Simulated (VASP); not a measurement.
Wanted: the native input for a VASP 6.6.1 run.

- Task: single point
- Functional: PBE
- Dispersion: D3(BJ)
- Potentials or basis: VASP PAW PBE potentials, release 64 (W_sv, Se, Te)
- Cutoff: 520 eV
- k mesh: 12 × 12 × 1
- Occupations: gaussian, width 0.01 eV
- Spin: no spin polarisation
- Dipole correction: yes
- Further INCAR settings: ALGO = Normal; EDIFF = 1e-06; NBANDS = 20

The structure of TeWSe lies in POSCAR:

```
TeWSe
1.0
    3.3382140231      0.0000000000      0.0000000000
   -1.6691070116      2.8909781473      0.0000000000
    0.0000000000      0.0000000000     32.0000000000
W Se Te
1 1 1
Direct
    0.0000000000      0.0000000000      0.5033469636
    0.3333333333      0.6666666667      0.5551008473
    0.6666666667      0.3333333333      0.4415521890
```

The cell was built by a generator and needn't be a form met in nature.

One way to write it, as run:

INCAR

```
SYSTEM = TeWSe
PREC = Accurate
ENCUT = 520
EDIFF = 1E-6
ISMEAR = 0
SIGMA = 0.01
LREAL = .False.
LASPH = .True.
NELM = 80
ALGO = Normal
ISIF = 2
LWAVE = .False.
LCHARG = .False.
LDIPOL = .True.
IDIPOL = 3
DIPOL = 0.5 0.5 0.500
GGA = PE
IVDW = 12
NBANDS = 20
```

KPOINTS

```
regular mesh
0
Gamma
  12 12 1
  0 0 0
```

Potentials or basis: VASP PAW PBE potentials, release 64 (W_sv, Se, Te).

Run with:

```console
$ cat potpaw_PBE.64/W_sv/POTCAR potpaw_PBE.64/Se/POTCAR potpaw_PBE.64/Te/POTCAR > POTCAR
$ mpirun -np 1 vasp_std > vasp.out
```

It gave:

```
Largest force              : 0.022 eV/Å
Band gap on the k mesh     : 0.18 eV, indirect (least direct gap 0.37 eV)
Dispersion energy per atom : -0.372 eV
```

Caveat: spin-orbit coupling is left out, which moves the levels of the heavy elements.

It took 7 min on 1 thread of Intel(R) Xeon(R) Platinum 8259CL CPU @ 2.50GHz (Skylake/Cascade Lake), on a shared host, peak memory 0.52 GiB.
